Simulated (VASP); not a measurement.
Level of theory: PBE GGA, VASP's PBE PAW potentials (set 64) (plane waves; VASP 6.6.1).

Input for VASP

POSCAR:
```
BN
1
    1.2520000000    -2.1685280000     0.0000000000
    1.2520000000     2.1685280000     0.0000000000
    0.0000000000     0.0000000000     6.6600000000
B N
2 2
Direct
  0.3333330000   0.6666670000   0.2500000000
  0.6666670000   0.3333330000   0.7500000000
  0.6666670000   0.3333330000   0.2500000000
  0.3333330000   0.6666670000   0.7500000000
```

KPOINTS:
```
Automatic mesh
0
G
  4 4 4
0 0 0
```

**INCAR**
```
SYSTEM=BN
PREC=Normal; ENCUT=500; LREAL=F
LASPH=T; NBANDS=192
EDIFF=1E-8; NELM=1; ALGO=Exact
ISMEAR=0; SIGMA=0.01
GGA=PE
LWAVE=T; LCHARG=F
LOPTICS=T
```

POTCAR, in this order: B_GW N_GW_new (PBE.64 set). Program: vasp_std. Read from the step before: WAVECAR.

Output of the run:

### OSZICAR
```
       N       E                     dE             d eps       ncg     rms          rms(c)
DIA:   1    -0.351411612381E+02   -0.35141E+02    0.00000E+00     0   0.000E+00
   1 F= -.35141161E+02 E0= -.35141161E+02  d E =0.000000E+00
 imaginary and real dielectric function
```

### OUTCAR
```


 plasma frequency squared (from intraband transitions) (eV^2)
  --------------------------------------------------------------------------------------
       0.000       0.000       0.000
       0.000       0.000       0.000
       0.000       0.000       0.000

 plasma frequency squared (from interband transitions, int dw w eps(2)(w)) (eV^2)
  --------------------------------------------------------------------------------------
     617.066       0.000      -0.000       0.000      -0.000       0.000
       0.000      -0.000     617.066       0.000      -0.000       0.000
      -0.000      -0.000      -0.000      -0.000     601.139       0.000
```
(Selected blocks of OUTCAR.)

File OUTCAR:
```
 val. band max:        2.6662654383   @ k =   0.5000  -0.0000   0.0000

 cond. band min:       7.3865071415   @ k =   0.5000  -0.0000   0.0000



 k-point     1 :       0.0000    0.0000    0.0000
  band No.  band energies     occupation
      1     -14.6980      2.00000
      2     -14.4102      2.00000
      3      -3.0989      2.00000
      4      -1.0019      2.00000
      5       1.7687      2.00000
      6       1.7687      2.00000
      7       1.8047      2.00000
      8       1.8047      2.00000
      9       8.3434      0.00000
     10      13.3873      0.00000
     11      14.6559      0.00000
     12      14.6561      0.00000
     13      14.7764      0.00000
     14      14.7766      0.00000
     15      15.3200      0.00000
     16      16.1448      0.00000
     17      17.9004      0.00000
     18      19.7257      0.00000
     19      25.1348      0.00000
     20      28.3104      0.00000
     21      29.1578      0.00000
     22      31.3766      0.00000
     23      31.3766      0.00000
     24      31.9915      0.00000
     25      34.2782      0.00000
     26      34.2782      0.00000
     27      35.1979      0.00000
     28      35.2388      0.00000
     29      35.2388      0.00000
     30      38.3302      0.00000
     31      38.3302      0.00000
     32      39.4599      0.00000
     33      39.4600      0.00000
     34      39.6561      0.00000
     35      39.6562      0.00000
     36      42.1627      0.00000
     37      43.2073      0.00000
     38      44.1128      0.00000
     39      46.0619      0.00000
     40      46.9488      0.00000
     41      48.4233      0.00000
     42      48.4233      0.00000
     43      49.5029      0.00000
     44      49.5029      0.00000
     45      50.5697      0.00000
     46      52.9329      0.00000
     47      52.9329      0.00000
     48      55.7518      0.00000
     49      55.7518      0.00000
     50      56.6133      0.00000
     51      56.6134      0.00000
     52      56.8419      0.00000
...
```

This step diagonalises the Hamiltonian once, starting from the orbitals of the step before, to get the many empty bands. It is not a self-consistent run of its own.

The compound is BN in the hex structure. The cell was not relaxed at this level. The k-mesh is coarse (spacing up to 0.72 per Å, 2π included), so the numbers may not be converged in it. It also leaves out the point K, near which the valence band of hexagonal BN has its maximum. The band edges printed above are those of the mesh points only, and the direct gap at M that they suggest comes from the mesh: the gap of hexagonal BN in PBE is indirect and smaller.
